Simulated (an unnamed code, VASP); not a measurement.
# Cross-check of Si16C15 between VASP and the unnamed code

Wanted: the spread between two codes on one cell, functional and k mesh. The cell is taken from a series of runs on this material, whose earlier steps may have relaxed or scaled it; both programs get it as it stands.

Method: plane waves, with VASP 6.6.1 beside it; G0W0 gap at LDA, in the unnamed code.

### Step 1. Set-up

The cell holds 31 atoms: 16 Si and 15 C. Its edges and angles: a = 7.548 Å, b = 7.548 Å, c = 7.548 Å, α = 109.5°, β = 109.5°, γ = 109.5°. It derives from SiC. Nearest the centre at fractional (0.000, 0.250, 0.000): Si5 at 1.85 Å, Si16 at 1.86 Å, Si1 at 1.87 Å, Si2 at 1.88 Å, C20 at 2.93 Å, C30 at 2.93 Å, C22 at 2.96 Å, C28 at 2.96 Å.

### Step 2. The unnamed code: G0W0 gap, LDA

The unnamed code runs on its PAW soft_1 files.

Quasiparticle shifts depend on high empty states and on the cores, so they are the hardest test of two PAW sets.

input.yaml reads:

```yaml
crystal:
  lattice:
    - [-4.358, 4.358, -4.358]
    - [4.358, 4.358, 4.358]
    - [4.358, -4.358, -4.358]
  atoms:
    - { symbol: Si, position: [-0.0241633315, -0.0036313882, 0.0020365603] }
    - { symbol: Si, position: [0.2574146904, 0.5051996164, 0.2291354762] }
    - { symbol: Si, position: [0.506075554, 0.0049307009, 0.5076722763] }
    - { symbol: Si, position: [0.7544874377, 0.4966700894, 0.7509483764] }
    - { symbol: Si, position: [0.7485997598, 0.223611202, 1.0020726987] }
    - { symbol: Si, position: [0.0055930898, 0.7478129062, 0.2531605856] }
    - { symbol: Si, position: [0.2515504356, 0.2482326006, 0.4964255709] }
    - { symbol: Si, position: [0.4944750972, 0.7422426633, 0.7426754072] }
    - { symbol: Si, position: [0.5115471201, 0.4999828577, 0.0020466918] }
    - { symbol: Si, position: [0.7538331918, 0.0016175875, 0.2614037487] }
    - { symbol: Si, position: [0.0004172425, 0.4993020815, 0.4964473653] }
    - { symbol: Si, position: [0.2489182906, 0.0022871894, 0.7509395712] }
    - { symbol: Si, position: [0.2521824264, 0.759295124, 0.0020348156] }
    - { symbol: Si, position: [0.4999831385, 0.253357684, 0.2531439814] }
    - { symbol: Si, position: [0.7571304946, 0.753800074, 0.5076300097] }
    - { symbol: Si, position: [0.0303329183, 0.2780561916, 0.7749214179] }
    - { symbol: C, position: [0.258376693, 0.7600840634, 0.2531142089] }
    - { symbol: C, position: [0.5030197679, 0.2507895383, 0.5020395338] }
    - { symbol: C, position: [0.7447986115, 0.7415139552, 0.7481266597] }
    - { symbol: C, position: [0.7635252188, 0.4894807882, 0.0020718593] }
    - { symbol: C, position: [-0.0012713684, 0.9954539221, 0.2559417137] }
    - { symbol: C, position: [0.2425324904, 0.4903174554, 0.4802046804] }
    - { symbol: C, position: [0.4938004503, -0.0073910445, 0.7481500499] }
    - { symbol: C, position: [0.5030037067, 0.7507855629, 0.0020349786] }
    - { symbol: C, position: [0.7476576715, 0.2465031815, 0.2559841704] }
    - { symbol: C, position: [0.0030178096, 0.7507949225, 0.5020418401] }
    - { symbol: C, position: [0.2612547341, 0.2550667105, 0.7509624242] }
    - { symbol: C, position: [0.2416907008, 0.0112812377, 0.0020423407] }
    - { symbol: C, position: [0.5122619787, 0.5061192017, 0.2530847896] }
    - { symbol: C, position: [0.7643801655, 0.0121438976, 0.5238859133] }
    - { symbol: C, position: [0.0073137762, 0.5090028298, 0.750994281] }
kpoints:
  mp_grid: { grid: [2, 2, 2] }
hamiltonian:
  xc: lda
  pseudopotentials: { kind: paw, paw: { folder: soft_1 }, xc_functional: pbe }
scf:
  occupations: { method: fixed }
gw:
  n_empty_bands: 155
  ecut_chi: 50
  qp_bands: [v5, c5]
  qp_kpoints: band_edges
  screening: { model: contour_deformation }
```

Run with:

```bash
$ dft run input.yaml --threads 4 --pin off --max-ram 17510MiB --backend cpu --events-out ev --progress --plain --runs-dir out
```

Numbers of over 12 decimals in the logs are rounded to 6 here.

Log:

```text
Engine: dft, aarch64-unknown-linux-gnu
Pseudopotentials: kind: paw
Pseudopotential: Si, paw, valence charge 4, recommended cutoff 420 eV (normal), soft_1/Si.paw
Pseudopotential: C, paw, valence charge 4, recommended cutoff 420 eV (normal), soft_1/C.paw
Functional definition: SPW92
  exchange = slater_x
  correlation = pw_c
Crystal: 31 atoms, lattice volume = 331.071 Å³
Basis set: ecut = 420 eV, 6531 PW (Γ)
Bands: 93, of which v1, the nominal top of the filled ones, is band 62 counted from 1 (61 counted from 0)
Symmetry: 1 space group operations
Space group: P1 (ITA 1), of the structure as read, at distance tolerance 6.9e-5 Å
k-points: 8
Non-local potential: Si, projectors of the file, l = 0: 2, l = 1: 2, l = 2: 1
Non-local potential: C, projectors of the file, l = 0: 2, l = 1: 2, l = 2: 1
PAW form: soft (Blöchl's): semilocal exchange-correlation on the pseudo side does not see the compensation charge
PAW frozen core: Si, regenerated for the run's functional, and the local potential with it (the file was generated under x = pbe(κ = 0.804, μ = 0.219515), c = pbe(β = 0.066725))
PAW frozen core: C, regenerated for the run's functional, and the local potential with it (the file was generated under x = pbe(κ = 0.804, μ = 0.219515), c = pbe(β = 0.066725))
PAW one-centre angular grid: Si, 110 points (default); XC on 64 Gauss nodes
PAW one-centre angular grid: C, 110 points (default); XC on 64 Gauss nodes
Initial density: superposition of atomic densities (chi_scale 0.1, normalization cell, long waves kept (reshape's long-wave potential 0.07 eV rms))
Initial wavefunctions: pseudopotential atomic-orbital guess
Functional: x = slater, c = lda
SCF iter   1: F=—  HF=-13410.473299 eV  |F-HF|=—  |Δ(HF+E_count)|=         —  Δρ=1.32e-1  dr2=7.22e1  ethr=3.10e-3  ⟨swp⟩=4.9  Hψ=2781  notcnv=0  defer=232
preconditioner: auto → Resta (q_TF=auto, 2.316 Å⁻¹)  ε∞=4.4  [insulator: Δε(μ)=0.155 eV  Ē_g=12.369 eV  n_scr=78 (ndim 8)  ℏωp=22.7 eV  f_vac=0.000  ε∞_Penn≈4.4]
SCF iter   2: F=—  HF=-13389.434076 eV  |F-HF|=—  |Δ(HF+E_count)|=    2.10e1  Δρ=4.20e-2  dr2=5.09e0  ethr=3.10e-3  ⟨swp⟩=3.8  Hψ=1729  notcnv=0  defer=229
SCF iter   3: F=—  HF=-13388.025504 eV  |F-HF|=—  |Δ(HF+E_count)|=    1.41e0  Δρ=1.74e-2  dr2=6.62e-1  ethr=3.10e-3  ⟨swp⟩=2.9  Hψ=1300  notcnv=0  defer=232
SCF iter   4: F=—  HF=-13387.844478 eV  |F-HF|=—  |Δ(HF+E_count)|=   1.81e-1  Δρ=1.33e-3  dr2=6.78e-3  ethr=5.34e-4  ⟨swp⟩=3.0  Hψ=1069  notcnv=0  defer=232
SCF iter   5: F=—  HF=-13387.844224 eV  |F-HF|=—  |Δ(HF+E_count)|=   2.53e-4  Δρ=4.81e-4  dr2=8.31e-4  ethr=5.47e-6  ⟨swp⟩=2.8  Hψ=954  notcnv=0  defer=232
SCF iter   6: F=—  HF=-13387.844191 eV  |F-HF|=—  |Δ(HF+E_count)|=   3.30e-5  Δρ=1.37e-4  dr2=7.95e-5  ethr=6.70e-7  ⟨swp⟩=2.0  Hψ=1004  notcnv=0  defer=232
SCF iter   7: F=—  HF=-13387.844175 eV  |F-HF|=—  |Δ(HF+E_count)|=   1.61e-5  Δρ=3.56e-5  dr2=3.71e-6  ethr=6.42e-8  ⟨swp⟩=2.0  Hψ=1061  notcnv=0  defer=214
SCF iter   8: F=—  HF=-13387.844175 eV  |F-HF|=—  |Δ(HF+E_count)|=   4.26e-7  Δρ=6.07e-6  dr2=1.08e-7  ethr=2.99e-9  ⟨swp⟩=2.0  Hψ=1003  notcnv=0  defer=214
SCF iter   9: F=-13387.844175 eV  HF=-13387.844175 eV  |F-HF|=2.18e-8  |Δ(HF+E_count)|=  3.55e-10  Δρ=2.52e-6  dr2=2.72e-8  ethr=8.06e-11  ⟨swp⟩=16.4  Hψ=4940  notcnv=0
SCF 1 converged in 9 iterations: F = -13387.844175 eV  dr2 = 2.72e-8
  greatest PAW one-centre occupation: 0.644 electrons in one spin orbital (limit 2), on the C atom at site 26 (counted from 0), in its partial waves of l = 0
NSCF: frozen V_eff on 8 k-points
G₀W₀ screening: q 1/8
[... further progress lines ...]
NSCF: frozen V_eff on 1 k-points
NSCF: frozen V_eff on 1 k-points
[...]
SCF converged after 9 iterations
Free energy (F): -13387.844175 eV
Harris-Foulkes:  -13387.844175 eV  (|F-HF|=2.18e-8)
Internal energy: -13387.844175 eV  (E = F + TS)
E sigma→0 (E₀):  -13387.844175 eV
Fermi energy:    10.194025 eV
--- Per-component energies (eV) ---
  E_band       = 398.064615
  E_kinetic    = 2029.764705
  E_local      = -1569.530716  (includes V_loc(G=0)·N_el)
  E_nonlocal   = 730.292364
  E_hartree    = 520.918278
  E_xc         = -1625.173868
  E_vxc        = -1673.499243  (∫ρ·V_xc dr)
  E_paw        = -9146.898257  (= ΣΔE_a)
  E_vpaw       = -160.799315  (= ΣTr[D̂ρ^β])
  E_aug_tail   = 0.000744  (compensation charges beyond the density's cutoff)
  E_ewald      = -4329.509205
  E_core_change = 2.291780  (= ΣΔE_core)
  E_smearing   = -0.000000  (= −TS)
  E_closure    = 0.000000  (closes the sum)
  Σ components = -13387.844175   (vs F -13387.844175, Δ=0.00e0)
--- Band table (eV; the first three rows and the last of 8) ---
[...]
k-point 7: bands = [... 58 lower, 8.0271, 8.0274, 8.0524, 10.1719, 11.4712, 11.4731, 12.7999, 12.8640, ... 27 higher]
--- G₀W₀: contour deformation, 7 samples at zero and on the imaginary axis and 1 off it, 8 q-points, 155 empty bands' worth ---
  eigenvalues of the whole cell's RPA ε∞ on this k-mesh (on a slab, of 1 + 4πα/V) = 9.2553, 9.2636, 17.5059; static W/v taken at q = 0 is 0.086821
  gw.qp_kpoints: band_edges: 8 of 8 stored k-points solved, in 1 pass; an edge of the gap read off the rows below is read off those points alone
  `?` marks the rows in doubt; gw_qp.tsv's column doubts and the gw_qp event give each row's grounds
    ik  band        ε_KS         Σx   Σc(E_QP)       V_xc       Z   E_QP_lin       E_QP  E_QP is
     0    58      7.9897   -17.9643     3.0653   -15.4634  0.7056     8.5103     8.5541  root
     0    59      8.6266   -18.2687     3.1171   -15.7963  0.7299     9.2438     9.2712  root
     0    60      8.6270   -18.2688     3.1171   -15.7964  0.7299     9.2442     9.2716  root
     0    61      8.8135   -18.1009     3.0520   -15.6829  0.7838     9.4887     9.4475  root ?
     0    62     10.1940   -10.5550    -0.5900   -11.9040  0.7479    10.9197    10.9531  root
     0    63     10.5584    -7.1331    -3.4591   -11.6552  0.7535    11.4953    11.6214  root ?
     0    64     10.5814   -12.5271    -0.9830   -14.4661  0.6965    11.4046    11.5375  root ?
     0    65     10.8376    -7.2689    -3.4345   -11.7864  0.7533    11.7928    11.9207  root ?
     0    66     11.8991    -8.9006    -3.4939   -13.6539  0.9819    13.5021    13.1586  root ?
     0    67     11.9010    -8.8986    -3.4952   -13.6534  0.9975    13.5301    13.1606  root ?
     1    58      7.5958   -18.1494     3.3186   -15.3212  0.7257     8.0636     8.0863  root
     1    59      7.9990   -17.9592     3.0772   -15.4331  0.7228     8.5269     8.5502  root
     1    60      8.0155   -16.8969     2.8043   -14.5939  0.6940     8.4913     8.5167  root
     1    61      8.7788   -18.5411     3.1693   -16.0536  0.7303     9.4300     9.4606  root
     1    62      9.7707   -14.7650     1.5467   -13.8055  0.4759    10.2067    10.3579  root ?
     1    63     11.0943    -8.2902    -3.3196   -12.7595  0.7070    12.0523    12.2440  root ?
     1    64     11.5648    -8.9627    -3.3326   -13.5057  0.8662    12.7492    12.7752  root ?
     1    65     11.9038    -7.8491    -3.4125   -12.4509  0.7383    12.9485    13.0932  root ?
     1    66     12.2152    -7.5485    -3.5917   -12.3879  0.7483    13.3374    13.4629  root ?
     1    67     12.8171    -7.2676    -3.8476   -12.3997  0.7354    13.9583    14.1016  root ?
     2    58      7.6209   -18.2820     3.3224   -15.4634  0.7165     8.1022     8.1247  root
     2    59      8.0455   -17.9427     3.0981   -15.3834  0.7318     8.5694     8.5844  root
     2    60      8.0685   -16.8292     2.7067   -14.6416  0.7024     8.5647     8.5875  root
     2    61      8.8592   -18.3651     3.0860   -15.9672  0.7311     9.5167     9.5473  root
     2    62     10.1112   -14.9148     1.5117   -14.0321  0.6693    10.7013    10.7402  root
     2    63     11.0436    -8.4936    -3.4699   -13.0341  0.7092    12.0034    12.1142  root ?
     2    64     11.2211    -8.8015    -3.1626   -13.1625  0.7071    12.2093    12.4194  root ?
     2    65     12.1207    -7.3720    -3.6670   -12.2827  0.7498    13.2363    13.3644  root ?
     2    66     12.2928    -7.5910    -3.6030   -12.3923  0.7127    13.3151    13.4910  root ?
     2    67     12.5935    -7.5069    -3.6896   -12.4606  0.8172    13.8486    13.8577  root
     3    58      7.6214   -18.2819     3.3223   -15.4634  0.7165     8.1026     8.1252  root
     3    59      8.0451   -17.9429     3.0983   -15.3834  0.7317     8.5689     8.5839  root
     3    60      8.0684   -16.8294     2.7068   -14.6417  0.7024     8.5646     8.5875  root
     3    61      8.8590   -18.3650     3.0860   -15.9671  0.7311     9.5165     9.5471  root
     3    62     10.1112   -14.9148     1.5118   -14.0320  0.6693    10.7013    10.7402  root
     3    63     11.0425    -8.4945    -3.4674   -13.0345  0.7093    12.0022    12.1151  root ?
     3    64     11.2220    -8.8002    -3.1631   -13.1617  0.7071    12.2104    12.4204  root ?
     3    65     12.1207    -7.3721    -3.6671   -12.2829  0.7499    13.2364    13.3644  root ?
     3    66     12.2928    -7.5910    -3.6032   -12.3924  0.7125    13.3149    13.4911  root ?
     3    67     12.5937    -7.5069    -3.6894   -12.4605  0.8165    13.8477    13.8579  root
     4    58      7.6213   -18.2820     3.3223   -15.4635  0.7165     8.1026     8.1251  root
     4    59      8.0451   -17.9429     3.0983   -15.3834  0.7317     8.5690     8.5840  root
     4    60      8.0685   -16.8294     2.7067   -14.6417  0.7024     8.5647     8.5875  root
     4    61      8.8590   -18.3650     3.0860   -15.9671  0.7311     9.5164     9.5470  root
[...]
4    63     11.0425    -8.4946    -3.4675   -13.0345  0.7092    12.0023    12.1151  root ?
     4    64     11.2219    -8.8000    -3.1631   -13.1616  0.7071    12.2103    12.4203  root ?
     4    65     12.1206    -7.3721    -3.6671   -12.2829  0.7499    13.2363    13.3644  root ?
     4    66     12.2926    -7.5910    -3.6031   -12.3925  0.7126    13.3149    13.4910  root ?
[...]
6    59      7.9996   -17.9591     3.0771   -15.4332  0.7228     8.5275     8.5509  root
     6    60      8.0156   -16.8971     2.8043   -14.5941  0.6940     8.4914     8.5169  root
     6    61      8.7785   -18.5412     3.1694   -16.0536  0.7303     9.4297     9.4603  root
[...]
6    65     11.9034    -7.8492    -3.4124   -12.4510  0.7380    12.9478    13.0929  root ?
     6    66     12.2147    -7.5482    -3.5917   -12.3876  0.7481    13.3365    13.4623  root ?
     6    67     12.8173    -7.2675    -3.8477   -12.3997  0.7354    13.9585    14.1018  root ?
     7    58      7.8702   -18.6431     3.3573   -15.8401  0.7230     8.4015     8.4245  root
     7    59      8.0271   -18.4425     3.2477   -15.7663  0.7242     8.5748     8.5987  root
     7    60      8.0274   -18.4421     3.2475   -15.7662  0.7242     8.5751     8.5990  root
     7    61      8.0524   -18.4699     3.3109   -15.7134  0.7259     8.5855     8.6068  root
     7    62     10.1719   -15.3126     1.7157   -14.2023  0.6661    10.7438    10.7773  root
     7    63     11.4712    -8.8084    -3.3122   -13.3622  0.5526    12.2257    12.7127  root ?
     7    64     11.4731    -8.8065    -3.3136   -13.3617  0.5524    12.2275    12.7147  root ?
     7    65     12.7999    -7.8531    -3.8028   -12.9225  0.6933    13.8221    14.0665  root ?
     7    66     12.8640    -7.6099    -3.9313   -12.8245  0.7450    14.0184    14.1473  root ?
     7    67     13.1081    -7.5550    -3.9336   -12.8019  0.7441    14.2820    14.4214  root ?
```

It took 95 s on 4 threads of Arm Neoverse V1, shared host; peak memory 1.3 GiB.

(Continued in part 2 of 2.)

[Lines on the potential files, build, host, timing and source positions are cut from VASP's logs without a mark.]

[Logs are printed without paths, hosts, clocks, repeated set-up lines and the standing remarks that a program may print on its own settings, such as how far it seeks lower states.]

[Hosts, paths, dates, database ids (printed as entryN), source tags and the programs' standing remarks are cut or masked in the printed files.]
